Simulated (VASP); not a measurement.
Computed with LDA (Ceperley-Alder, Perdew-Zunger) with spin-orbit coupling, VASP's LDA PAW potentials (set 64) (plane waves; VASP).

Input for VASP

### KPOINTS_OPT
```
k-points along high-symmetry lines
5
Line-mode
Reciprocal
  0.000000   0.000000   0.000000 ! GAMMA
  0.000000   0.500000   0.000000 ! M

  0.000000   0.500000   0.000000 ! M
 -0.333333   0.666667   0.000000 ! K

 -0.333333   0.666667   0.000000 ! K
  0.000000   0.000000   0.000000 ! GAMMA

  0.000000   0.000000   0.000000 ! GAMMA
  0.000000   0.000000   0.500000 ! A

  0.000000   0.000000   0.500000 ! A
  0.000000   0.500000   0.500000 ! L

  0.000000   0.500000   0.500000 ! L
 -0.333333   0.666667   0.500000 ! H

 -0.333333   0.666667   0.500000 ! H
  0.000000   0.000000   0.500000 ! A

  0.000000   0.500000   0.500000 ! L
  0.000000   0.500000   0.000000 ! M

 -0.333333   0.666667   0.500000 ! H
 -0.333333   0.666667   0.000000 ! K
```

File KPOINTS:
```
Automatic
0
G
 6 6 3
```

### POSCAR
```
CdS
4.0820160
  0.5000000610  -0.8660254691   0.0000000000
  0.5000000610   0.8660254691   0.0000000000
  0.0000000000   0.0000000000   1.6244815508
Cd S
2 2
direct
  0.6666670000   0.3333330000   0.5000153155
  0.3333330000   0.6666670000   0.0000153155
  0.6666670000   0.3333330000   0.8769846845
  0.3333330000   0.6666670000   0.3769846845
```

**INCAR**
```
ALGO = Normal
EDIFF = 1E-6
ENCUT = 400
GGA_COMPAT = .FALSE.
ISMEAR = 0
LASPH = .TRUE.
LCHARG = .FALSE.
LMAXMIX = 4
LREAL = .FALSE.
LSORBIT = .TRUE.
LWAVE = .FALSE.
MAGMOM = 12*0
NELM = 100
PREC = Accurate
SIGMA = 0.05
SYSTEM = CdS
```

POTCAR, in this order: Cd S (LDA.64 set). Program: vasp_ncl.

What VASP printed:

### OUTCAR
```
 ion  position               nearest neighbor table
   1  0.667  0.333  0.500-   4 2.49   4 2.49   4 2.49   3 2.50
   2  0.333  0.667  0.000-   3 2.49   3 2.49   3 2.49   4 2.50
   3  0.667  0.333  0.877-   2 2.49   2 2.49   2 2.49   1 2.50
   4  0.333  0.667  0.377-   1 2.49   1 2.49   1 2.49   2 2.50
  LATTYP: Found a hexagonal cell.
 ALAT       =     4.0820163552
 C/A-ratio  =     1.6244814095
 Subroutine PRICEL returns:
 Original cell was already a primitive cell.
 Subroutine GETGRP returns: Found 12 space group operations
The static configuration has the point symmetry C_3v.
 The point group associated with its full space group is C_6v.
The dynamic configuration has the point symmetry C_3v.
The overall configuration has the point symmetry C_3v.
 Subroutine INISYM returns: Found 12 space group operations
 Subroutine IBZKPT returns following result:
 Found     21 irreducible k-points:

 Following reciprocal coordinates:
            Coordinates               Weight
  0.000000  0.000000  0.000000      1.000000
  0.166667 -0.000000  0.000000      6.000000
  0.333333 -0.000000  0.000000      6.000000
  0.500000  0.000000  0.000000      3.000000
  0.166667  0.166667  0.000000      6.000000
  0.333333  0.166667  0.000000     12.000000
  0.333333  0.333333  0.000000      2.000000
  0.000000  0.000000  0.333333      1.000000
  0.000000  0.000000 -0.333333      1.000000
  0.166667 -0.000000  0.333333      6.000000
 -0.166667  0.000000 -0.333333      6.000000
  0.333333 -0.000000  0.333333      6.000000
 -0.333333  0.000000 -0.333333      6.000000
  0.500000  0.000000  0.333333      3.000000
  0.500000  0.000000 -0.333333      3.000000
  0.166667  0.166667  0.333333      6.000000
 -0.166667 -0.166667 -0.333333      6.000000
  0.333333  0.166667  0.333333     12.000000
 -0.333333 -0.166667 -0.333333     12.000000
  0.333333  0.333333  0.333333      2.000000
 -0.333333 -0.333333 -0.333333      2.000000
   k-points           NKPTS =     21   k-points in BZ     NKDIM =     21   number of bands    NBANDS=     44
   number of dos      NEDOS =    301   number of ions     NIONS =      4
   total plane-waves  NPLWV =  37632
   dimension x,y,z NGX =    28 NGY =   28 NGZ =   48
   dimension x,y,z NGXF=    56 NGYF=   56 NGZF=   96
   ions per type =               2   2
   PREC   = accura    normal or accurate (medium, high low for compatibility)
   ISTART =      0    job   : 0-new  1-cont  2-samecut
   ICHARG =      2    charge: 1-file 2-atom 10-const
   ISPIN  =      1    spin polarized calculation?
   LNONCOLLINEAR =      T non collinear calculations
   LSORBIT =      T    spin-orbit coupling
   INIWAV =      1    electr: 0-lowe 1-rand  2-diag
   ENCUT  =  400.0 eV  29.40 Ry    5.42 a.u.   6.66  6.66 10.81*2*pi/ulx,y,z
   NELM   =    100;   NELMIN=  2; NELMDL= -5     # of ELM steps
   EDIFF  = 0.1E-05   stopping-criterion for ELM
   LREAL  =      F    real-space projection
   NLSPLINE    = F    spline interpolate recip. space projectors
   LMAXMIX     =    4 max onsite mixed and CHGCAR
   VOSKOWN=      0    Vosko Wilk Nusair interpolation
   EDIFFG = 0.1E-04   stopping-criterion for IOM
   NSW    =      0    number of steps for IOM
   NBLOCK =      1;   KBLOCK =      1    inner block; outer block
   IBRION =     -1    ionic relax: 0-MD 1-quasi-New 2-CG
   NFREE  =      0    steps in history (QN), initial steepest desc. (CG)
   ISIF   =      2    stress and relaxation
   ISYM   =      2    0-nonsym 1-usesym 2-fastsym
   TEIN   =    0.0    initial temperature
   TEBEG  =    0.0;   TEEND  =   0.0 temperature during run
   SMASS  =  -3.00    Nose mass-parameter (am)
   PSTRESS=    0.0 pullay stress
   NELECT =      36.0000    total number of electrons
   EFERMI =   0.00;   METHOD = LEGACY
...
```

File OSZICAR:
```
       N       E                     dE             d eps       ncg     rms          rms(c)
DAV:   1     0.229007391513E+03    0.22901E+03   -0.15350E+04  1864   0.124E+03
DAV:   2    -0.138026220681E+01   -0.23039E+03   -0.22517E+03  2060   0.346E+02
DAV:   3    -0.157061084526E+02   -0.14326E+02   -0.14244E+02  2176   0.861E+01
DAV:   4    -0.158987992962E+02   -0.19269E+00   -0.19235E+00  2136   0.958E+00
DAV:   5    -0.159022876293E+02   -0.34883E-02   -0.34873E-02  2136   0.126E+00    0.131E+01
DAV:   6    -0.149173250568E+02    0.98496E+00   -0.22933E+00  2280   0.176E+01    0.982E+00
DAV:   7    -0.148918557837E+02    0.25469E-01   -0.93475E-01  2028   0.588E+00    0.386E+00
DAV:   8    -0.148731562118E+02    0.18700E-01   -0.14879E-01  2148   0.415E+00    0.121E+00
DAV:   9    -0.148725505636E+02    0.60565E-03   -0.93878E-03  2036   0.105E+00    0.321E-01
DAV:  10    -0.148722376231E+02    0.31294E-03   -0.40681E-03  2264   0.750E-01    0.117E-01
DAV:  11    -0.148721666537E+02    0.70969E-04   -0.76227E-04  2176   0.318E-01    0.627E-02
DAV:  12    -0.148721749534E+02   -0.82997E-05   -0.55802E-05  2004   0.548E-02    0.459E-02
DAV:  13    -0.148721679765E+02    0.69769E-05   -0.31214E-05  2148   0.504E-02    0.105E-02
DAV:  14    -0.148721683770E+02   -0.40050E-06   -0.34335E-06  2032   0.133E-02
   1 F= -.14872168E+02 E0= -.14872168E+02  d E =-.142800E-10  mag=     0.0000     0.0000    -0.0000
       N       E                     dE             ncg
       N       E                     dE             ncg
       N       E                     dE             ncg
```

File OUTCAR:
```
------------------------ aborting loop because EDIFF is reached ----------------------------------------
  FORCE on cell =-STRESS in cart. coord.  units (eV):
  Direction    XX          YY          ZZ          XY          YZ          ZX
  --------------------------------------------------------------------------------------
  Total       -0.0911016     -0.0911016     -0.0241326      0.0000000     -0.0000000      0.0000000
  in kB       -1.5253418     -1.5253417     -0.4040588      0.0000000     -0.0000000      0.0000000
  external PRESSURE =      -1.1515808 kB  Pullay stress =       0.0000000 kB
  volume of cell :       95.69
      direct lattice vectors                 reciprocal lattice vectors
     2.041008249 -3.535129821  0.000000000     0.244976962 -0.141437521  0.000000000
     2.041008249  3.535129821  0.000000000     0.244976962  0.141437521  0.000000000
     0.000000000  0.000000000  6.631159682     0.000000000  0.000000000  0.150803185
  FREE ENERGIE OF THE ION-ELECTRON SYSTEM (eV)
  ---------------------------------------------------
  free  energy   TOTEN  =       -14.8721683770 eV

  energy  without entropy=      -14.8721683770  energy(sigma->0) =      -14.87216838

 Ion:    1  E_soc:     -0.0610122

 Ion:    2  E_soc:     -0.0610122

 Ion:    3  E_soc:     -0.0022303

 Ion:    4  E_soc:     -0.0022303
```
(Selected blocks of OUTCAR.)

The compound is CdS in the wurtzite structure. It was relaxed first.
